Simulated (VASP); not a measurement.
**Pd (Palladium): structure and properties in VASP**

What structure does Pd (Palladium) take at this level, and what are its properties? The steps: relaxing cell and atoms (LDA), second relaxation, density, ELF and potential (LDA), band structure (LDA), total and projected DOS (LDA), volume scan with LDA, fit for LDA and total energy, forces and stress (LDA), changed input. The start is a cell from a database of measured crystal structures.

Calculated with VASP 6.6.1; LDA; plane waves and PAW (Pd).

## 1. Set-up

Before any relaxation, the start is as follows. The structure is cubic, space group Fm-3m (No. 225). The conventional cell has a = 3.893 Å, b = 3.893 Å, c = 3.893 Å, α = 90.00°, β = 90.00°, γ = 90.00°. Nearest to Pd lie 12 Pd at 2.75 Å.

## 2. Relaxing cell and atoms (LDA)

Properties are meant for the cell that this level of theory prefers, so cell and atoms are relaxed first (ISIF = 3) until forces and stress are small; EDIFFG sets the threshold. LDA, the lowest rung, knows the local density alone.

Contents of INCAR:

```
SYSTEM = Pd
PREC = Accurate
ENCUT = 400
EDIFF = 1E-06
NELM = 100
ISMEAR = 1
SIGMA = 0.2
LREAL = .FALSE.
ALGO = Normal
GGA = CA
NBANDS = 11
LASPH = .TRUE.
LORBIT = 11
LWAVE = .FALSE.
LCHARG = .FALSE.
KPAR = 2
IBRION = 2
NSW = 60
ISIF = 3
EDIFFG = -0.01
```

Contents of POSCAR:

```
Pd
1.0
    0.0000000000      1.9465000000      1.9465000000
    1.9465000000      0.0000000000      1.9465000000
    1.9465000000      1.9465000000      0.0000000000
Pd
1
Direct
    0.0000000000      0.0000000000      0.0000000000
```

Contents of KPOINTS:

```
Automatic mesh
0
Gamma
10 10 10
0 0 0
```

Potentials, in the order of the species: Pd (LDA family, release 64).

The run is started by

```console
$ mpirun -np 2 vasp_std
```

Log:

```text
[banner, memory and clock lines left out]
running    2 mpi-ranks, on    1 nodes
 distrk:  each k-point on    1 cores,    2 groups
 distr:  one band on    1 cores,    1 groups

 POSCAR found type information on POSCAR Pd
 POSCAR found :  1 types and       1 ions
 LDA part: xc-table for (Slater(with rela. corr.)+CA(PZ))
 , standard interpolation
 POSCAR, INCAR and KPOINTS ok, starting setup
 FFT: planning ... GRIDC
 FFT: planning ... GRID_SOFT
 FFT: planning ... GRID
 WAVECAR not read
 entering main loop
       N       E                     dE             d eps       ncg     rms          rms(c)
DAV:   1     0.348501789910E+02    0.34850E+02   -0.42535E+03  1042   0.669E+02
DAV:   2    -0.640007052885E+01   -0.41250E+02   -0.39958E+02  1207   0.165E+02
DAV:   3    -0.682065367379E+01   -0.42058E+00   -0.41955E+00  1236   0.180E+01
DAV:   4    -0.682248339978E+01   -0.18297E-02   -0.18294E-02  1258   0.126E+00
DAV:   5    -0.682250398484E+01   -0.20585E-04   -0.20583E-04  1367   0.122E-01    0.811E+00
DAV:   6    -0.650826250169E+01    0.31424E+00   -0.13599E+00  1265   0.929E+00    0.378E+00
DAV:   7    -0.649704799924E+01    0.11215E-01   -0.26818E-02  1382   0.904E-01    0.199E+00
DAV:   8    -0.649214121925E+01    0.49068E-02   -0.15222E-03  1303   0.380E-01    0.800E-02
DAV:   9    -0.649212513852E+01    0.16081E-04   -0.11607E-04  1400   0.898E-02    0.123E-02
DAV:  10    -0.649212857366E+01   -0.34351E-05   -0.20378E-06  1299   0.113E-02    0.751E-03
DAV:  11    -0.649212849427E+01    0.79395E-07   -0.69429E-08   856   0.183E-03
   1 F= -.64921285E+01 E0= -.64915096E+01  d E =-.649213E+01
 curvature:   0.00 expect dE= 0.000E+00 dE for cont linesearch  0.000E+00
 trial: gam= 0.00000 g(F)=  0.806E-64 g(S)=  0.957E-01 ort = 0.000E+00 (trialstep = 0.100E+01)
 search vector abs. value=  0.957E-01
 bond charge predicted
       N       E                     dE             d eps       ncg     rms          rms(c)
DAV:   1    -0.811516668374E+01   -0.16230E+01   -0.31124E+01  1151   0.541E+01    0.111E+01
DAV:   2    -0.646191765022E+01    0.16532E+01   -0.61051E+00  1175   0.209E+01    0.142E+00
DAV:   3    -0.644065983289E+01    0.21258E-01   -0.16014E-01  1374   0.258E+00    0.794E-01
DAV:   4    -0.644189678698E+01   -0.12370E-02   -0.16463E-02  1237   0.794E-01    0.116E-01
DAV:   5    -0.644250592630E+01   -0.60914E-03   -0.69923E-04  1504   0.177E-01    0.528E-02
DAV:   6    -0.644252817345E+01   -0.22247E-04   -0.65884E-06  1274   0.177E-02    0.150E-03
DAV:   7    -0.644252828571E+01   -0.11226E-06   -0.25127E-07   924   0.372E-03
   2 F= -.64425283E+01 E0= -.64425404E+01  d E =0.496002E-01
[...]
3 F= -.65098019E+01 E0= -.65093844E+01  d E =-.176734E-01
 curvature:  -0.15 expect dE=-0.103E-04 dE for cont linesearch -0.103E-04
 ZBRENT: interpolating
 opt :   0.3575  next Energy=    -6.509812 (dE=-0.177E-01)
 bond charge predicted
       N       E                     dE             d eps       ncg     rms          rms(c)
DAV:   1    -0.650991056721E+01   -0.10893E-03   -0.18828E-03  1151   0.422E-01    0.685E-02
DAV:   2    -0.650981331067E+01    0.97257E-04   -0.43650E-04  1178   0.164E-01    0.171E-02
DAV:   3    -0.650981233944E+01    0.97123E-06   -0.42430E-06  1165   0.137E-02
   4 F= -.65098123E+01 E0= -.65093997E+01  d E =-.176838E-01
 curvature:  -0.14 expect dE=-0.230E-07 dE for cont linesearch -0.230E-07
 trial: gam=-0.00129 g(F)=  0.469E-63 g(S)=  0.159E-06 ort = 0.123E-03 (trialstep = 0.871E+00)
 search vector abs. value=  0.100E-09
 reached required accuracy - stopping structural energy minimisation
```

Run time: 4 s. Hardware: 2 MPI ranks of Intel Xeon 6975P-C (Granite Rapids), shared host; peak memory 0.22 GiB; 6.6 s of CPU time.

The logs omit lines about the potential files and the build; timing stands in the text.

OUTCAR, selected parts (step 2):

```text
ion  position               nearest neighbor table
   1  0.000  0.000  0.000-

  LATTYP: Found a face centered cubic cell.
 ALAT       =     3.8930000000

 Subroutine GETGRP returns: Found 48 space group operations
 (whereof 48 operations were pure point group operations)

The static configuration has the point symmetry O_h .

 Found     47 irreducible k-points:

   k-points           NKPTS =     47   k-points in BZ     NKDIM =     47   number of bands    NBANDS=     11

   dimension x,y,z NGX =    18 NGY =   18 NGZ =   18
   dimension x,y,z NGXF=    36 NGYF=   36 NGZF=   36

   ENCUT  =  400.0 eV  29.40 Ry    5.42 a.u.   4.49  4.49  4.49*2*pi/ulx,y,z

   NELECT =      10.0000    total number of electrons

 k-points in reciprocal lattice and weights: Automatic mesh
   0.00000000  0.00000000  0.00000000       0.001
   0.10000000  0.00000000  0.00000000       0.008
   0.20000000  0.00000000  0.00000000       0.008
   0.30000000  0.00000000  0.00000000       0.008
   0.40000000  0.00000000  0.00000000       0.008
   0.50000000  0.00000000  0.00000000       0.004
   0.10000000  0.10000000  0.00000000       0.006
   0.20000000  0.10000000  0.00000000       0.024
   0.30000000  0.10000000  0.00000000       0.024
[...]
-0.30000000  0.40000000  0.20000000       0.024
  -0.30000000  0.50000000  0.20000000       0.012

 average (electrostatic) potential at core
       1 -70.2106

 E-fermi :  10.3589

 k-point     1 :       0.0000    0.0000    0.0000
  band No.  band energies     occupation
    ...
      2       7.2742      2.00000
      3       7.2742      2.00000
      4       7.2742      2.00000
      5       9.0362      2.00000
      6       9.0362      2.00000
      7      27.4747      0.00000
      8      32.4365      0.00000
      9      32.4365      0.00000
     10      32.4365      0.00000
     11      35.9890      0.00000

 k-point     2 :       0.1000    0.0000    0.0000
  band No.  band energies     occupation
    ...
      2       7.1450      2.00000
      3       7.4013      2.00000
      4       7.4013      2.00000
      5       8.9791      2.00000
      6       8.9791      2.00000
      7      27.8728      0.00000
      8      30.4857      0.00000
      9      32.8935      0.00000
     10      32.8935      0.00000
     11      36.0223      0.00000

 k-point     3 :       0.2000    0.0000    0.0000
  band No.  band energies     occupation
    ...
      2       7.0152      2.00000
      3       7.5969      2.00000
      4       7.5969      2.00000
      5       9.0102      2.00000
      6       9.0102      2.00000
      7      26.8929      0.00000
      8      28.7938      0.00000
      9      34.0095      0.00000
     10      34.0095      0.00000
     11      35.9836      0.00000

  Total       -0.0010484     -0.0010484     -0.0010484      0.0000000      0.0000000      0.0000000
  in kB       -0.1188051     -0.1188051     -0.1188051      0.0000000      0.0000000      0.0000000
  external PRESSURE =      -0.1188051 kB  Pullay stress =       0.0000000 kB

  energy-cutoff  :      400.00
  volume of cell :       14.14
      direct lattice vectors                 reciprocal lattice vectors
    -0.000000000  1.919202515  1.919202515    -0.260524877  0.260524877  0.260524877
     1.919202515 -0.000000000  1.919202515     0.260524877 -0.260524877  0.260524877
     1.919202515  1.919202515 -0.000000000     0.260524877  0.260524877 -0.260524877

 POSITION                                       TOTAL-FORCE (eV/Angst)
 -----------------------------------------------------------------------------------
      1.91920     -0.00000      1.91920        -0.000000      0.000000      0.000000
 -----------------------------------------------------------------------------------
    total drift:                                0.000000     -0.000000      0.000000

  FREE ENERGIE OF THE ION-ELECTRON SYSTEM (eV)
  ---------------------------------------------------
  free  energy   TOTEN  =        -6.5098123394 eV

  energy  without entropy=       -6.5085744243  energy(sigma->0) =       -6.50939970

 reached required accuracy - stopping structural energy minimisation

 total charge
# of ion       s       p       d       tot
------------------------------------------
    1        0.511   0.528   8.495   9.533

[... 3 further parts left out ...]
```

CONTCAR:

```
Pd
   1.00000000000000
    -0.0000000000000000    1.9192025152945549    1.9192025152945549
     1.9192025152945549   -0.0000000000000000    1.9192025152945549
     1.9192025152945549    1.9192025152945549   -0.0000000000000000
  Pd
     1
Direct
     0.0000000000000000    1.0000000000000000    0.0000000000000000
```

The k-mesh is coarse for a metal. The run keeps the 48 symmetry operations of its start, so it cannot find a distortion of lower symmetry.

Relaxation path:

```tsv
step	energy less that of the first step (eV)	largest force (eV/Å)	pressure (GPa)	volume (Å³)
1	0.0000	0.0000	-8.83	14.75
2	0.0496	0.0000	22.15	13.08
3	-0.0177	0.0000	-0.24	14.15
4	-0.0177	0.0000	-0.01	14.14
```

```tsv
conventional cell, symmetrised	before	after	change
a (Å)	3.893	3.838	-1.4 %
b (Å)	3.893	3.838	-1.4 %
c (Å)	3.893	3.838	-1.4 %
volume (Å³/atom)	14.75	14.14	-4.1 %
```

The relaxed structure:

```
Pd
1.0
     0.00000    1.91920    1.91920
     1.91920    0.00000    1.91920
     1.91920    1.91920    0.00000
Pd
1
Direct
  0.00000 0.00000 0.00000
```

This step gave:

| Quantity | Value |
| --- | --- |
| electrons | 10 |
| bands | 11 |
| irreducible k-points | 47 |
| symmetry operations | 48 |
| free energy (TOTEN) | -6.510 eV |
| energy at zero smearing | -6.509 eV |
| Fermi energy | 10.36 eV |
| pressure | -0.01188 GPa |
| metallic | yes |
| SCF cycles over all ionic steps | 28 |

It ends with forces that vanish by symmetry and a pressure of -0.01 GPa. The volume lies -4.1 % from that of the database's start, which holds the thermal and zero-point expansion of its experiment. LDA is known to overbind.

## 3. Second relaxation

A relaxation keeps the plane waves of the cell it began with, so it is repeated from the new cell, on a basis made for it.

INCAR is that of step 2.

Contents of POSCAR:

```
Pd
1.0
    0.0000000000      1.9192025153      1.9192025153
    1.9192025153      0.0000000000      1.9192025153
    1.9192025153      1.9192025153      0.0000000000
Pd
1
Direct
    0.0000000000      0.0000000000      0.0000000000
```

KPOINTS is that of step 2.

The run is started by

```console
$ mpirun -np 2 vasp_std
```

Log:

```text
[... set-up lines as in an earlier step ...]
 entering main loop
       N       E                     dE             d eps       ncg     rms          rms(c)
DAV:   1     0.325917218195E+02    0.32592E+02   -0.42837E+03  1058   0.674E+02
DAV:   2    -0.643027060395E+01   -0.39022E+02   -0.37683E+02  1169   0.160E+02
DAV:   3    -0.684387067549E+01   -0.41360E+00   -0.41240E+00  1240   0.179E+01
DAV:   4    -0.684549181363E+01   -0.16211E-02   -0.16209E-02  1267   0.115E+00
DAV:   5    -0.684550664352E+01   -0.14830E-04   -0.14830E-04  1360   0.101E-01    0.916E+00
DAV:   6    -0.652794792548E+01    0.31756E+00   -0.12693E+00  1289   0.910E+00    0.433E+00
DAV:   7    -0.651349595766E+01    0.14452E-01   -0.39010E-02  1403   0.118E+00    0.216E+00
DAV:   8    -0.650801209361E+01    0.54839E-02   -0.22419E-03  1286   0.485E-01    0.960E-02
DAV:   9    -0.650797531948E+01    0.36774E-04   -0.18171E-04  1379   0.113E-01    0.130E-02
DAV:  10    -0.650797987314E+01   -0.45537E-05   -0.39650E-06  1327   0.105E-02    0.977E-03
DAV:  11    -0.650797977504E+01    0.98101E-07   -0.74527E-08   859   0.217E-03
   1 F= -.65079798E+01 E0= -.65075676E+01  d E =-.650798E+01
 curvature:   0.00 expect dE= 0.000E+00 dE for cont linesearch  0.000E+00
 trial: gam= 0.00000 g(F)=  0.000E+00 g(S)=  0.401E-04 ort = 0.000E+00 (trialstep = 0.100E+01)
 search vector abs. value=  0.401E-04
 bond charge predicted
       N       E                     dE             d eps       ncg     rms          rms(c)
DAV:   1    -0.650864763657E+01   -0.66776E-03   -0.13085E-02  1139   0.111E+00    0.182E-01
DAV:   2    -0.650796746960E+01    0.68017E-03   -0.30214E-03  1217   0.432E-01    0.450E-02
DAV:   3    -0.650796017443E+01    0.72952E-05   -0.31067E-05  1386   0.371E-02    0.264E-02
DAV:   4    -0.650796022147E+01   -0.47041E-07   -0.77685E-06  1272   0.185E-02
   2 F= -.65079602E+01 E0= -.65075605E+01  d E =0.195536E-04
 trial-energy change:    0.000020  1 .order    0.000016   -0.000040    0.000071
 step:   0.3137(harm=  0.3603)  dis= 0.00000  next Energy=    -6.507986 (dE=-0.616E-05)
 bond charge predicted
       N       E                     dE             d eps       ncg     rms          rms(c)
DAV:   1    -0.650831192741E+01   -0.35175E-03   -0.62022E-03  1151   0.766E-01    0.124E-01
DAV:   2    -0.650799073424E+01    0.32119E-03   -0.14318E-03  1184   0.297E-01    0.316E-02
DAV:   3    -0.650798683240E+01    0.39018E-05   -0.14169E-05  1383   0.251E-02    0.185E-02
DAV:   4    -0.650798658891E+01    0.24349E-06   -0.35252E-06  1246   0.124E-02
   3 F= -.65079866E+01 E0= -.65075783E+01  d E =-.681387E-05
 curvature:  -0.18 expect dE=-0.302E-07 dE for cont linesearch -0.302E-07
 trial: gam= 0.00000 g(F)=  0.112E-68 g(S)=  0.168E-06 ort =-0.260E-05 (trialstep = 0.863E+00)
 search vector abs. value=  0.168E-06
 reached required accuracy - stopping structural energy minimisation
```

Elapsed: 3.2 s, on 2 MPI ranks; peak memory 0.21 GiB.

From OUTCAR (step 3):

```text
  LATTYP: Found a face centered cubic cell.
 ALAT       =     3.8384050306

The static configuration has the point symmetry O_h .

 Found     47 irreducible k-points:

   ENCUT  =  400.0 eV  29.40 Ry    5.42 a.u.   4.43  4.43  4.43*2*pi/ulx,y,z

   NELECT =      10.0000    total number of electrons

 E-fermi :  10.3731

 k-point     1 :       0.0000    0.0000    0.0000
  band No.  band energies     occupation
    ...
      2       7.2845      2.00000
      3       7.2845      2.00000
      4       7.2845      2.00000
      5       9.0493      2.00000
      6       9.0493      2.00000
      7      27.4883      0.00000
      8      32.4548      0.00000
      9      32.4548      0.00000
     10      32.4548      0.00000
     11      36.0008      0.00000

 k-point     2 :       0.1000    0.0000    0.0000
  band No.  band energies     occupation
    ...
      2       7.1550      2.00000
      3       7.4116      2.00000
      4       7.4116      2.00000
      5       8.9915      2.00000
      6       8.9915      2.00000
      7      27.8873      0.00000
      8      30.5038      0.00000
      9      32.9126      0.00000
     10      32.9126      0.00000
     11      36.0337      0.00000

  Total        0.0010782      0.0010782      0.0010782     -0.0000000      0.0000000      0.0000000
  in kB        0.1222819      0.1222819      0.1222819     -0.0000000      0.0000000      0.0000000
  external PRESSURE =       0.1222819 kB  Pullay stress =       0.0000000 kB

  energy-cutoff  :      400.00
  volume of cell :       14.13
      direct lattice vectors                 reciprocal lattice vectors
     0.000000000  1.918719280  1.918719280    -0.260590491  0.260590491  0.260590491
     1.918719280 -0.000000000  1.918719280     0.260590491 -0.260590491  0.260590491
     1.918719280  1.918719280 -0.000000000     0.260590491  0.260590491 -0.260590491

 POSITION                                       TOTAL-FORCE (eV/Angst)
 -----------------------------------------------------------------------------------
      0.00000      0.00000      0.00000         0.000000      0.000000      0.000000
 -----------------------------------------------------------------------------------
    total drift:                                0.000000      0.000000      0.000000

  FREE ENERGIE OF THE ION-ELECTRON SYSTEM (eV)
  ---------------------------------------------------
  free  energy   TOTEN  =        -6.5079865889 eV

  energy  without entropy=       -6.5067616627  energy(sigma->0) =       -6.50757828

 total charge
# of ion       s       p       d       tot
------------------------------------------
    1        0.511   0.529   8.496   9.535

[... 6 parts as in an earlier step ...]

[... 5 further parts left out ...]
```

CONTCAR:

```
Pd
   1.00000000000000
     0.0000000000000000    1.9187192804711952    1.9187192804711952
     1.9187192804711952   -0.0000000000000000    1.9187192804711952
     1.9187192804711952    1.9187192804711952   -0.0000000000000000
  Pd
     1
Direct
     0.0000000000000000    0.0000000000000000    0.0000000000000000
```

Little changed from the start: no atom moved by 0.005 Å and no cell edge by 0.1 %.

Numbers from this step:

```yaml
free_energy_toten: -6.508 eV
energy_at_zero_smearing: -6.508 eV
fermi_energy: 10.37 eV
pressure: 0.01223 GPa
scf_cycles_over_all_ionic_steps: 19
```

It ends with forces that vanish by symmetry and a pressure of 0.01 GPa. The volume moved by only 0.08 %, so the volume is settled.

[end of part 1 of 4]

[Lines on the potential files, build, host, timing and source positions are cut from VASP's logs without a mark.]

[Logs are printed without paths, hosts, clocks, repeated set-up lines and the standing remarks that a program may print on its own settings, such as how far it seeks lower states.]

[Hosts, paths, dates, database ids (printed as entryN), source tags and the programs' standing remarks are cut or masked in the printed files.]

[A measured line is paired with the nearest computed mode of its activity, which favours agreement.]

[In band tables of VASP the shares of atoms and orbitals are scaled to a sum of 1 inside the atoms' spheres.]
